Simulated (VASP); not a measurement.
Level of theory: PW91 GGA, VASP's PBE PAW potentials (set 64) (plane waves; VASP).

The input files of a VASP run:

INCAR:
```
EDIFF = 1E-7
ISMEAR = 0
ALGO = Normal   # blocked Davidson
ENCUT = 520   # plane-wave cut-off (eV)
LORBIT = 11   # lm-projected
PREC = Accurate
SIGMA = 0.05   # width (eV)
LASPH = .TRUE.   # aspherical one-centre terms
ICHARG = 11   # fixed density
LMAXMIX = 4   # l cut-off of mixed one-centre charges
LWAVE = .FALSE.
NELM = 100   # most electronic steps
GGA = 91
LREAL = .FALSE.
LCHARG = .FALSE.
SYSTEM = Pb
```

### KPOINTS
```
k-points along high-symmetry lines
15
Line-mode
Reciprocal
  0.000000   0.000000   0.000000 ! GAMMA
  0.500000   0.000000   0.500000 ! X

  0.500000   0.000000   0.500000 ! X
  0.625000   0.250000   0.625000 ! U

  0.375000   0.375000   0.750000 ! K
  0.000000   0.000000   0.000000 ! GAMMA

  0.000000   0.000000   0.000000 ! GAMMA
  0.500000   0.500000   0.500000 ! L

  0.500000   0.500000   0.500000 ! L
  0.500000   0.250000   0.750000 ! W

  0.500000   0.250000   0.750000 ! W
  0.500000   0.000000   0.500000 ! X
```

File POSCAR:
```
Pb
3.5551010
  0.0000000000   0.7071067993   0.7071067993
  0.7071067993   0.0000000000   0.7071067993
  0.7071067993   0.7071067993   0.0000000000
Pb
1
direct
  0.0000000000   0.0000000000   0.0000000000
```

POTCAR, in this order: Pb_d (PBE.64 set). Program: vasp_std. Read from the step before: CHGCAR.

Output of the run:

**OUTCAR**
```
 ion  position               nearest neighbor table
   1  0.000  0.000  0.000-
  LATTYP: Found a face centered cubic cell.
 ALAT       =     5.0276721788
 Subroutine PRICEL returns:
 Original cell was already a primitive cell.
 Subroutine GETGRP returns: Found 48 space group operations
The static configuration has the point symmetry O_h .
The dynamic configuration has the point symmetry O_h .
 Subroutine INISYM returns: Found 48 space group operations
   k-points           NKPTS =     90   k-points in BZ     NKDIM =     90   number of bands    NBANDS=     11
   number of dos      NEDOS =    301   number of ions     NIONS =      1
   total plane-waves  NPLWV =  21952
   dimension x,y,z NGX =    28 NGY =   28 NGZ =   28
   dimension x,y,z NGXF=    56 NGYF=   56 NGZF=   56
   ions per type =               1
   PREC   = accura    normal or accurate (medium, high low for compatibility)
   ISTART =      0    job   : 0-new  1-cont  2-samecut
   ICHARG =     11    charge: 1-file 2-atom 10-const
   ISPIN  =      1    spin polarized calculation?
   LNONCOLLINEAR =      F non collinear calculations
   LSORBIT =      F    spin-orbit coupling
   INIWAV =      1    electr: 0-lowe 1-rand  2-diag
   ENCUT  =  520.0 eV  38.22 Ry    6.18 a.u.   6.61  6.61  6.61*2*pi/ulx,y,z
   NELM   =    100;   NELMIN=  2; NELMDL= -5     # of ELM steps
   EDIFF  = 0.1E-06   stopping-criterion for ELM
   LREAL  =      F    real-space projection
   NLSPLINE    = F    spline interpolate recip. space projectors
   LMAXMIX     =    4 max onsite mixed and CHGCAR
   VOSKOWN=      0    Vosko Wilk Nusair interpolation
   EDIFFG = 0.1E-05   stopping-criterion for IOM
   NSW    =      0    number of steps for IOM
   NBLOCK =      1;   KBLOCK =      1    inner block; outer block
   IBRION =     -1    ionic relax: 0-MD 1-quasi-New 2-CG
   NFREE  =      0    steps in history (QN), initial steepest desc. (CG)
   ISIF   =      2    stress and relaxation
   ISYM   =      2    0-nonsym 1-usesym 2-fastsym
   TEIN   =    0.0    initial temperature
   TEBEG  =    0.0;   TEEND  =   0.0 temperature during run
   SMASS  =  -3.00    Nose mass-parameter (am)
   PSTRESS=    0.0 pullay stress
   NELECT =      14.0000    total number of electrons
   EFERMI =   0.00;   METHOD = LEGACY
   ISMEAR =     0;   SIGMA  =   0.05  broadening in eV -4-tet -1-fermi 0-gaus
   IALGO  =     38    algorithm
   LDIAG  =      T    sub-space diagonalisation (order eigenvalues)
   IMIX   =      4    mixing-type and parameters
     AMIX     =   0.40;   BMIX     =  1.00
     AMIX_MAG =   1.60;   BMIX_MAG =  1.00
     AMIN     =   0.10
   GGA     = 91    functional components
   VOSKOWN =     0    Vosko Wilk Nusair interpolation
   LHFCALC =     F    Hartree Fock is set to
   LHFONE  =     F    Hartree Fock one center treatment
   AEXX    =    0.0000 exact exchange contribution
   IVDW    =     0    specifies the selected vdW correction
   LEPSILON=     F    determine dielectric tensor
   LRPA    =     F    only Hartree local field effects (RPA)
  energy-cutoff  :      520.00
  volume of cell :       31.77
      direct lattice vectors                 reciprocal lattice vectors
     0.000000000  2.513836089  2.513836089    -0.198899205  0.198899205  0.198899205
     2.513836089  0.000000000  2.513836089     0.198899205 -0.198899205  0.198899205
     2.513836089  2.513836089  0.000000000     0.198899205  0.198899205 -0.198899205
 k-point     1 :   0.0000 0.0000 0.0000  plane waves:     869
 k-point     2 :   0.0357 0.0000 0.0357  plane waves:     877
 k-point     3 :   0.0714 0.0000 0.0714  plane waves:     881
 k-point     4 :   0.1071 0.0000 0.1071  plane waves:     881
 k-point     5 :   0.1429 0.0000 0.1429  plane waves:     877
 k-point     6 :   0.1786 0.0000 0.1786  plane waves:     869
 k-point     7 :   0.2143 0.0000 0.2143  plane waves:     853
 k-point     8 :   0.2500 0.0000 0.2500  plane waves:     849
 k-point     9 :   0.2857 0.0000 0.2857  plane waves:     853
 k-point    10 :   0.3214 0.0000 0.3214  plane waves:     853
 k-point    11 :   0.3571 0.0000 0.3571  plane waves:     858
...
```

File OSZICAR:
```
       N       E                     dE             d eps       ncg     rms          rms(c)
DAV:   1     0.104640878069E+03    0.10464E+03   -0.73191E+03  2000   0.147E+03
DAV:   2     0.100721898176E+01   -0.10363E+03   -0.10130E+03  2037   0.328E+02
DAV:   3    -0.384469076728E+01   -0.48519E+01   -0.47988E+01  2328   0.827E+01
DAV:   4    -0.395157072984E+01   -0.10688E+00   -0.10683E+00  2362   0.133E+01
DAV:   5    -0.395602948347E+01   -0.44588E-02   -0.44586E-02  2483   0.240E+00
DAV:   6    -0.395624855054E+01   -0.21907E-03   -0.21907E-03  2681   0.447E-01
DAV:   7    -0.395625080946E+01   -0.22589E-05   -0.22589E-05  2530   0.427E-02
DAV:   8    -0.395625083765E+01   -0.28190E-07   -0.27217E-07  1952   0.547E-03
   1 F= -.39562508E+01 E0= -.39554895E+01  d E =-.152269E-02
```

**OUTCAR**
```
 val. band max:        6.9366359271   @ k =   0.3214   0.0000   0.3214

 cond. band min:       7.0607905099   @ k =   0.5000   0.2500   0.7500



 k-point     1 :       0.0000    0.0000    0.0000
  band No.  band energies     occupation
      1     -10.2726      2.00000
      2     -10.2726      2.00000
      3     -10.2726      2.00000
      4     -10.1499      2.00000
      5     -10.1499      2.00000
      6      -4.6934      2.00000
      7      13.7798      0.00000
      8      13.7798      0.00000
      9      13.7798      0.00000
     10      16.5067      0.00000
     11      17.6177      0.00000

 k-point     2 :       0.0357    0.0000    0.0357
  band No.  band energies     occupation
      1     -10.2744      2.00000
      2     -10.2694      2.00000
      3     -10.2694      2.00000
      4     -10.1518      2.00000
      5     -10.1486      2.00000
      6      -4.6622      2.00000
      7      13.5406      0.00000
      8      13.6367      0.00000
      9      13.6367      0.00000
     10      16.3664      0.00000
     11      17.8899      0.00000

 k-point     3 :       0.0714    0.0000    0.0714
  band No.  band energies     occupation
      1     -10.2797      2.00000
      2     -10.2599      2.00000
      3     -10.2599      2.00000
      4     -10.1572      2.00000
      5     -10.1446      2.00000
      6      -4.5687      2.00000
      7      12.9598      0.00000
      8      13.2597      0.00000
      9      13.2597      0.00000
     10      16.0375      0.00000
     11      18.4837      0.00000

 k-point     4 :       0.1071    0.0000    0.1071
  band No.  band energies     occupation
      1     -10.2881      2.00000
      2     -10.2445      2.00000
      3     -10.2445      2.00000
      4     -10.1663      2.00000
      5     -10.1381      2.00000
      6      -4.4128      2.00000
      7      12.2236      0.00000
      8      12.7487      0.00000
      9      12.7487      0.00000
     10      15.6455      0.00000
...
```

The density is held fixed in this step, so its total energy and stress have no physical meaning. Unless said otherwise, spin-orbit coupling is left out, though it shifts the bands of the heavy elements here.

The crystal is Pb in the fcc structure. It was relaxed first. Pb is a metal: the "val. band max" and "cond. band min" in the output are only the sampled levels next to a Fermi level that this run finds by filling the path's own k-points, not a full mesh. Levels that close to it can be partly filled, and the space between the two is no band gap.
